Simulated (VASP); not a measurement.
```
TiSi2
1.0
    1.79776    -6.88433     0.00000
    1.79776     6.88433     0.00000
    0.00000     0.00000     3.63113
Ti Si
2 4
Cartesian
  1.79776  -5.46450   2.72334
  1.79776   5.46450   0.90778
  1.79776  -0.80202   2.72334
  1.79776   0.80202   0.90778
  1.79776   3.44643   2.72334
  1.79776  -3.44643   0.90778
```

Level of theory: PBE GGA, VASP's PBE PAW potentials (set 64) (plane waves; VASP). Numerical set-up: 300 eV cut-off, 7×7×7 Γ-centred mesh, Fermi-Dirac smearing of 0.10 eV, potentials Ti_sv Si.

At this cut-off the stress carries a Pulay error, which pulls relaxed volumes low. Energy and stress use the plane-wave basis of the starting cell.

Question: The ions, cell shape and volume are relaxed. Which structure does the run end with?

Answer: 
```
TiSi2
1.0
    1.77418    -6.76799     0.00000
    1.77418     6.76799     0.00000
    0.00000     0.00000     3.57623
Ti Si
2 4
Direct
  0.89692   0.10308   0.75000
  0.10308   0.89692   0.25000
  0.55924   0.44076   0.75000
  0.44076   0.55924   0.25000
  0.24960   0.75040   0.75000
  0.75040   0.24960   0.25000
```
Space group Cmcm (63), at a tolerance of 0.03 Å.

Question: How do energy and volume change from the first to the last step?

Answer: The energy (σ→0) changes by -12.1 meV/atom and the volume by -4.4 %, in 9 ionic steps.

```csv
step,E(σ→0) (eV),max force (eV/Å),pressure (GPa),volume (Å³)
1,-40.6512,0.133,-5.50,89.88
2,-40.6799,0.232,4.91,83.35
3,-40.7213,0.126,-0.05,86.14
4,-40.7213,0.129,0.06,86.06
5,-40.7230,0.068,0.09,85.97
6,-40.7237,0.040,0.12,85.87
7,-40.7239,0.008,-0.11,85.99
8,-40.7239,0.007,-0.11,85.99
9,-40.7240,0.004,0.05,85.88
```

The structure comes from a computed database's TiSi2 entry, with the starting cell stretched on purpose, so most of the shrinkage undoes that stretch; how it stands against other phases isn't given here. This run relaxes it. Symmetry was kept, so distortions that lower it aren't found. The run is one of a series of settings (EDIFFG = -0.01, IBRION = 2, ISIF = 3, NSW = 50 against the base run), some of them coarse on purpose.
